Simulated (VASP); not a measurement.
# YPt (Fm-3m) in VASP: notebook

YPt is run at these levels: PBE; tasks: single point, relaxation of cell and atoms.

Program: VASP 6.6.1. These are calculated values, not measurements. Logs are shortened: lines on timing, memory, paths and dates and some standing lists are left out, and cuts for length are marked.

## (1) The cell of the first run

The structure is cubic, space group Fm-3m (No. 225). The conventional cell has a = 5.768 Å, b = 5.768 Å, c = 5.768 Å, α = 90.00°, β = 90.00°, γ = 90.00°. Within 3.8 Å of Y (site symmetry m-3m) lie 6 Pt at 2.88 Å. Pt (site symmetry m-3m) has 6 Y at 2.88 Å within 3.8 Å.

The cell was built from a structure type or drawn by symmetry, and may not be a known phase.

## (2) Single point, PBE

INCAR

```
PREC     = Accurate       # precision mode
ENCUT    = 520            # plane-wave cutoff, eV
EDIFF    = 1E-7           # SCF threshold, eV
ISMEAR   = 0              # smearing method
SIGMA    = 0.1            # smearing width, eV
LREAL    = False          # projectors in reciprocal space
LASPH    = True           # aspherical terms in the spheres
NELM     = 100            # most SCF steps
ALGO     = Normal         # electronic algorithm
ISIF     = 2              # what is computed and relaxed
LWAVE    = False          # write WAVECAR
LCHARG   = False          # write CHGCAR
GGA      = PE             # functional
NBANDS   = 18             # bands
```

KPOINTS

```
regular mesh
0
Gamma
  16 16 16
```

POSCAR

```
YPt
1.0
    0.0000000000      2.8840958141      2.8840958141
    2.8840958141      0.0000000000      2.8840958141
    2.8840958141      2.8840958141      0.0000000000
Y Pt
1 1
Direct
    0.5000000000      0.5000000000      0.5000000000
    0.0000000000      0.0000000000      0.0000000000
```

Potentials or basis: VASP PAW PBE potentials, release 64 (Y_sv, Pt).

On the command line:

```sh
> cat potpaw_PBE.64/Y_sv/POTCAR potpaw_PBE.64/Pt/POTCAR > POTCAR
> mpirun -np 1 vasp_std > vasp.out
```

OUTCAR:

```text
PREC = Accurate
   ENCUT = 520
   EDIFF = 1E-7
   ISMEAR = 0
   LREAL = False
   LASPH = True
   NELM = 100
   ISIF = 2
   GGA = PE

 ion  position               nearest neighbor table
   1  0.500  0.500  0.500-   2 2.88   2 2.88   2 2.88   2 2.88   2 2.88   2 2.88
   2  0.000  0.000  0.000-   1 2.88   1 2.88   1 2.88   1 2.88   1 2.88   1 2.88

  LATTYP: Found a face centered cubic cell.
 ALAT       =     5.7681916282

  Lattice vectors:

 A1 = (   0.0000000000,   2.8840958141,   2.8840958141)
 A2 = (   2.8840958141,   0.0000000000,   2.8840958141)
 A3 = (   2.8840958141,   2.8840958141,   0.0000000000)

Analysis of symmetry for initial positions (statically):
=====================================================================
 Subroutine PRICEL returns:
 Original cell was already a primitive cell.

 Routine SETGRP: Setting up the symmetry group for a
 face centered cubic supercell.

 Subroutine GETGRP returns: Found 48 space group operations
 (whereof 48 operations were pure point group operations)
 out of a pool of 48 trial point group operations.

The static configuration has the point symmetry O_h .

Analysis of symmetry for dynamics (positions and initial velocities):
=====================================================================
 Subroutine PRICEL returns:
 Original cell was already a primitive cell.

 Routine SETGRP: Setting up the symmetry group for a
 face centered cubic supercell.

 Subroutine GETGRP returns: Found 48 space group operations
 (whereof 48 operations were pure point group operations)
 out of a pool of 48 trial point group operations.

The dynamic configuration has the point symmetry O_h .

 Subroutine INISYM returns: Found 48 space group operations
 (whereof 48 operations are pure point group operations),
 and found     1 'primitive' translations

----------------------------------------------------------------------------------------

                                     Primitive cell

  volume of cell :      47.9799

  direct lattice vectors                    reciprocal lattice vectors
     0.000000000  2.884095814  2.884095814    -0.173364559  0.173364559  0.173364559
     2.884095814  0.000000000  2.884095814     0.173364559 -0.173364559  0.173364559
     2.884095814  2.884095814  0.000000000     0.173364559  0.173364559 -0.173364559

  length of vectors
     4.078727415  4.078727415  4.078727415     0.300276225  0.300276225  0.300276225

  position of ions in fractional coordinates (direct lattice)
     0.500000000  0.500000000  0.500000000
     0.000000000  0.000000000  0.000000000

  ion indices of the primitive-cell ions
   primitive index   ion index
                 1           1
                 2           2

----------------------------------------------------------------------------------------

 KPOINTS: regular mesh

Automatic generation of k-mesh.
 Grid dimensions read from file:
 generate k-points for:   16   16   16

 Generating k-lattice:

  Cartesian coordinates                     Fractional coordinates (reciprocal lattice)
    -0.010835285  0.010835285  0.010835285     0.062500000  0.000000000  0.000000000
     0.010835285 -0.010835285  0.010835285     0.000000000  0.062500000  0.000000000
     0.010835285  0.010835285 -0.010835285     0.000000000  0.000000000  0.062500000

  Length of vectors
     0.018767264  0.018767264  0.018767264

  Shift w.r.t. Gamma in fractional coordinates (k-lattice)
     0.000000000  0.000000000  0.000000000

 Subroutine IBZKPT returns following result:
 ===========================================

 Found    145 irreducible k-points:

 Following reciprocal coordinates:
            Coordinates               Weight
  0.000000  0.000000  0.000000      1.000000
  0.062500  0.000000  0.000000      8.000000
  0.125000  0.000000  0.000000      8.000000
  0.187500  0.000000  0.000000      8.000000
  0.250000  0.000000  0.000000      8.000000
  0.312500  0.000000  0.000000      8.000000
[... 16 lines left out ...]
 -0.125000  0.062500  0.000000     24.000000
 -0.062500  0.062500  0.000000     12.000000
 [... further k-points ...]
   k-points           NKPTS =    145   k-points in BZ     NKDIM =    145   number of bands    NBANDS=     18
   number of dos      NEDOS =    301   number of ions     NIONS =      2
   total plane-waves  NPLWV =  27000
   dimension x,y,z NGX =    30 NGY =   30 NGZ =   30
   dimension x,y,z NGXF=    60 NGYF=   60 NGZF=   60
   ions per type =               1   1
   NGX,Y,Z   is equivalent  to a cutoff of  12.23, 12.23, 12.23 a.u.
   NGXF,Y,Z  is equivalent  to a cutoff of  24.46, 24.46, 24.46 a.u.
 SYSTEM =  unknown system
   PREC   = accura    normal or accurate (medium, high low for compatibility)
   ISTART =      0    job   : 0-new  1-cont  2-samecut
   ICHARG =      2    charge: 1-file 2-atom 10-const
   ISPIN  =      1    spin polarized calculation?
   LNONCOLLINEAR =      F non collinear calculations
   LSORBIT =      F    spin-orbit coupling
   LASPH  =      T    aspherical Exc in radial PAW
   ENCUT  =  520.0 eV  38.22 Ry    6.18 a.u.   7.58  7.58  7.58*2*pi/ulx,y,z
   NELM   =    100;   NELMIN=  2; NELMDL= -5     # of ELM steps
   EDIFF  = 0.1E-06   stopping-criterion for ELM
   LREAL  =      F    real-space projection
   EDIFFG = 0.1E-05   stopping-criterion for IOM
   NSW    =      0    number of steps for IOM
   IBRION =     -1    ionic relax: 0-MD 1-quasi-New 2-CG
   NFREE  =      0    steps in history (QN), initial steepest desc. (CG)
   ISIF   =      2    stress and relaxation
   ISYM   =      2    0-nonsym 1-usesym 2-fastsym
   POTIM  = 0.5000    time-step for ionic-motion
   TEBEG  =    0.0;   TEEND  =   0.0 temperature during run
   PSTRESS=    0.0 pullay stress
   NELECT =      21.0000    total number of electrons
   NUPDOWN=      -1.0000    fix difference up-down
   EMIN   =  10.00;   EMAX   =-10.00  energy-range for DOS
   EFERMI =   0.00;   METHOD = LEGACY
   ISMEAR =     0;   SIGMA  =   0.10  broadening in eV -4-tet -1-fermi 0-gaus
   EFERMI_NEDOS =   21; number of points for ismear=-14 and -15
   IALGO  =     38    algorithm
   IMIX   =      4    mixing-type and parameters
     AMIX     =   0.40;   BMIX     =  1.00
     AMIX_MAG =   1.60;   BMIX_MAG =  1.00
  volume/ion in A,a.u.               =      23.99       161.89
  Fermi-wavevector in a.u.,A,eV,Ry     =   1.242973  2.348878 21.020743  1.544981
  Thomas-Fermi vector in A             =   2.377304
   LORBIT       =      0    0 simple, 1 ext, 2 COOP (PROOUT), +10 PAW based schemes
   GGA     = PE    functional components
   LHFCALC =     F    Hartree Fock is set to
   AEXX    =    0.0000 exact exchange contribution
   IVDW    =     0    specifies the selected vdW correction
   LEPSILON=     F    determine dielectric tensor
   LRPA    =     F    only Hartree local field effects (RPA)
 non-spin polarized calculation
 Gauss-broadening in eV      SIGMA  =   0.10
  energy-cutoff  :      520.00
  volume of cell :       47.98
 maximum number of plane-waves:      1313
   NGX = 15   NGY = 15   NGZ = 15

 number of electron      20.9999999 magnetization

 Free energy of the ion-electron system (eV)
  ---------------------------------------------------
  ext. energy  EPLUGINS =         0.00000000
  ---------------------------------------------------
  free energy    TOTEN  =       -14.70913518 eV

  energy without entropy =      -14.70155358  energy(sigma->0) =      -14.70534438

 E-fermi :   5.2951     XC(G=0): -10.6454

 val. band max:        5.2922686871   @ k =  -0.2500   0.1875   0.0625
 cond. band min:       5.2973876581   @ k =  -0.3750   0.3125   0.0625
 fundamental gap:      0.0051189710
 Fermi energy:         5.2950656167

 k-point     1 :       0.0000    0.0000    0.0000
  band No.  band energies     occupation
      1     -37.2357      2.00000
      2     -17.1622      2.00000
      3     -17.1622      2.00000
      4     -17.1622      2.00000
      5      -1.0931      2.00000
      6       1.4622      2.00000
[... 10 lines left out ...]
     17      13.4339      0.00000
     18      13.4339      0.00000

 k-point     2 :       0.0625    0.0000    0.0000
  band No.  band energies     occupation
      1     -37.2351      2.00000
      2     -17.1700      2.00000
      3     -17.1641      2.00000
      4     -17.1641      2.00000
      5      -1.0186      2.00000
      6       1.4951      2.00000
[... 10 lines left out ...]
     17      13.1695      0.00000
     18      13.8103      0.00000

 k-point     3 :       0.1250    0.0000    0.0000
  band No.  band energies     occupation
      1     -37.2335      2.00000
      2     -17.1923      2.00000
      3     -17.1697      2.00000
      4     -17.1697      2.00000
      5      -0.7984      2.00000
      6       1.5914      2.00000
[... 10 lines left out ...]
     17      13.2143      0.00000
     18      14.6146      0.00000

 k-point     4 :       0.1875    0.0000    0.0000
  band No.  band energies     occupation
      1     -37.2311      2.00000
      2     -17.2253      2.00000
      3     -17.1780      2.00000
      4     -17.1780      2.00000
      5      -0.4424      2.00000
      6       1.7431      2.00000
[... 10 lines left out ...]
     17      13.7952      0.00000
     18      15.5352      0.00000

 k-point     5 :       0.2500    0.0000    0.0000
  band No.  band energies     occupation
      1     -37.2282      2.00000
      2     -17.2638      2.00000
      3     -17.1877      2.00000
      4     -17.1877      2.00000
      5       0.0303      2.00000
      6       1.8443      2.00000
[... 10 lines left out ...]
     17      14.3134      0.00000
     18      16.4411      0.00000

 k-point     6 :       0.3125    0.0000    0.0000
  band No.  band energies     occupation
      1     -37.2253      2.00000
      2     -17.3019      2.00000
      3     -17.1974      2.00000
      4     -17.1974      2.00000
      5       0.5811      2.00000
      6       1.9381      2.00000
[... 10 lines left out ...]
     17      14.4600      0.00000
     18      17.1809      0.00000

 k-point     7 :       0.3750    0.0000    0.0000
  band No.  band energies     occupation
      1     -37.2229      2.00000
      2     -17.3339      2.00000
      3     -17.2056      2.00000
      4     -17.2056      2.00000
      5       1.1126      2.00000
      6       2.1460      2.00000
[... 10 lines left out ...]
     17      14.3255      0.00000
     18      17.3552      0.00000

 k-point     8 :       0.4375    0.0000    0.0000
  band No.  band energies     occupation
      1     -37.2213      2.00000
      2     -17.3551      2.00000
      3     -17.2111      2.00000
      4     -17.2111      2.00000
      5       1.4384      2.00000
      6       2.4060      2.00000
[... 10 lines left out ...]
     17      14.1846      0.00000
     18      17.1524      0.00000
[... 229 lines left out ...]
     17      14.3184      0.00000
     18      16.4582      0.00000

 k-point    20 :      -0.3125    0.0625    0.0000
  band No.  band energies     occupation
      1     -37.2242      2.00000
      2     -17.3129      2.00000
      3     -17.2029      2.00000
      4     -17.2016      2.00000
      5       0.7873      2.00000
      6       1.9418      2.00000
[... 10 lines left out ...]
     17      14.4778      0.00000
     18      16.2930      0.00000

 k-point    21 :      -0.2500    0.0625    0.0000
  band No.  band energies     occupation
      1     -37.2269      2.00000
      2     -17.2782      2.00000
      3     -17.1932      2.00000
      4     -17.1925      2.00000
      5       0.2432      2.00000
      6       1.8326      2.00000
[... 10 lines left out ...]
     17      14.4879      0.00000
     18      15.7193      0.00000

 k-point    22 :      -0.1875    0.0625    0.0000
  band No.  band energies     occupation
      1     -37.2298      2.00000
      2     -17.2412      2.00000
      3     -17.1830      2.00000
      4     -17.1827      2.00000
      5      -0.2477      2.00000
      6       1.7564      2.00000
[... 10 lines left out ...]
     17      14.0980      0.00000
     18      14.9215      0.00000

 k-point    23 :      -0.1250    0.0625    0.0000
  band No.  band energies     occupation
      1     -37.2323      2.00000
      2     -17.2076      2.00000
      3     -17.1739      2.00000
      4     -17.1738      2.00000
      5      -0.6357      2.00000
      6       1.6121      2.00000
[... 10 lines left out ...]
     17      13.5104      0.00000
     18      14.1221      0.00000

 k-point    24 :      -0.0625    0.0625    0.0000
  band No.  band energies     occupation
      1     -37.2342      2.00000
      2     -17.1825      2.00000
      3     -17.1674      2.00000
      4     -17.1672      2.00000
      5      -0.8970      2.00000
      6       1.5220      2.00000
[... 10 lines left out ...]
     17      13.2509      0.00000
     18      13.5375      0.00000

 [... further k-points ...]
[... 5 lines left out ...]
  --------------------------------------------------------------------------------------
  -------------------------------------------------------------------------------------
  Total       -0.0478694     -0.0478694     -0.0478694     -0.0000000      0.0000000     -0.0000000
  in kB       -1.5984874     -1.5984874     -1.5984874     -0.0000000      0.0000000     -0.0000000
  external PRESSURE =      -1.5984874 kB  Pullay stress =       0.0000000 kB

 VOLUME and BASIS-vectors are now :
 -----------------------------------------------------------------------------
  energy-cutoff  :      520.00
  volume of cell :       47.98
      direct lattice vectors                 reciprocal lattice vectors
     0.000000000  2.884095814  2.884095814    -0.173364559  0.173364559  0.173364559
     2.884095814  0.000000000  2.884095814     0.173364559 -0.173364559  0.173364559
     2.884095814  2.884095814  0.000000000     0.173364559  0.173364559 -0.173364559

 POSITION                                       TOTAL-FORCE (eV/Angst)
 -----------------------------------------------------------------------------------
      2.88410      2.88410      2.88410         0.000000      0.000000      0.000000
      0.00000      0.00000      0.00000        -0.000000     -0.000000     -0.000000
 -----------------------------------------------------------------------------------
    total drift:                                0.000000      0.000000      0.000000

  FREE ENERGIE OF THE ION-ELECTRON SYSTEM (eV)
  ---------------------------------------------------
  free  energy   TOTEN  =       -14.7091351843 eV

  energy  without entropy=      -14.7015535813  energy(sigma->0) =      -14.70534438
```

Wall time 57 s (1 thread of Intel Xeon 6975P-C (Granite Rapids), shared host); peak memory 0.29 GiB.

Results:

- Free energy: -14.7091 eV
- Pressure: -0.2 GPa
- Band gap on the k mesh: zero (an odd number of electrons rules out a gap without spin polarisation)

Levels at points of the mesh, in eV from the Fermi level:
| k point | band 6 | band 7 | band 8 | band 9 | band 10 | band 11 | band 12 | band 13 | band 14 | band 15 |
| --- | --- | --- | --- | --- | --- | --- | --- | --- | --- | --- |
| (0.00, 0.00, 0.00) | -3.83 | -3.83 | -3.53 | -3.53 | -3.53 | 3.76 | 3.76 | 3.76 | 5.71 | 5.71 |
| (0.50, 0.00, 0.00) | -2.85 | -2.85 | -2.39 | -2.39 | -2.22 | -1.54 | 0.85 | 0.85 | 3.74 | 3.74 |
| (0.50, 0.50, 0.00) | -4.04 | -3.39 | -3.02 | -2.21 | -2.21 | 0.07 | 3.09 | 4.21 | 4.21 | 4.38 |

Caveat: spin-orbit coupling is left out, which moves the levels of the heavy elements.

## (3) Relaxation of cell and atoms, PBE

INCAR

```
SYSTEM = YPt
PREC = Accurate
ENCUT = 600
EDIFF = 1E-7
ISMEAR = 0
SIGMA = 0.1
LREAL = .FALSE.
LASPH = .TRUE.
NELM = 100
ALGO = Normal
ISIF = 3
LWAVE = .FALSE.
LCHARG = .FALSE.
GGA = PE
IBRION = 2
NSW = 100
EDIFFG = -0.01
```

KPOINTS

```
Automatic mesh
0
G
  16 16 16
  0 0 0
```

POSCAR is that of step 2.

Potentials or basis: VASP PAW PBE potentials, release 64 (Y_sv, Pt).

On the command line:

```sh
> cat potpaw_PBE.64/Y_sv/POTCAR potpaw_PBE.64/Pt/POTCAR > POTCAR
> mpirun -np 1 vasp_std > vasp.out
```

It took 1.8 min on 1 thread of Intel Xeon 6975P-C (Granite Rapids), shared host; peak memory 0.35 GiB.

The run converged. Its results:

```yaml
Free_energy: -14.7092 eV
Relaxed_volume: 23.95 Å³/atom
Relaxed_cell: a = 4.077 Å, b = 4.077 Å, c = 4.077 Å, α = 60.00°, β = 60.00°, γ = 60.00°
Space_group_after_relaxing_to_0.1_Å: Fm-3m (No. 225)
Energy_gained_by_relaxing: 0.0 meV/atom
Ionic_steps: 3
Pressure_after_relaxing: 0.0 GPa
Band_gap_on_the_k_mesh: zero (an odd number of electrons rules out a gap without spin polarisation)
```

Final structure:
```
CELL_PARAMETERS angstrom
0.00000 2.88265 2.88265
2.88265 0.00000 2.88265
2.88265 2.88265 0.00000
ATOMIC_POSITIONS crystal
Y 0.50000 0.50000 0.50000
Pt 0.00000 0.00000 0.00000
```

Levels at points of the mesh, in eV from the Fermi level:
| k point | band 7 | band 8 | band 9 | band 10 | band 11 | band 12 | band 13 | band 14 |
| --- | --- | --- | --- | --- | --- | --- | --- | --- |
| (0.00, 0.00, 0.00) | -3.84 | -3.54 | -3.54 | -3.54 | 3.77 | 3.77 | 3.77 | 5.72 |
| (0.50, 0.00, 0.00) | -2.85 | -2.39 | -2.39 | -2.22 | -1.54 | 0.85 | 0.85 | 3.74 |
| (0.50, 0.50, 0.00) | -3.40 | -3.03 | -2.21 | -2.21 | 0.07 | 3.09 | 4.22 | 4.22 |

Caveat: spin-orbit coupling is left out, which moves the levels of the heavy elements.
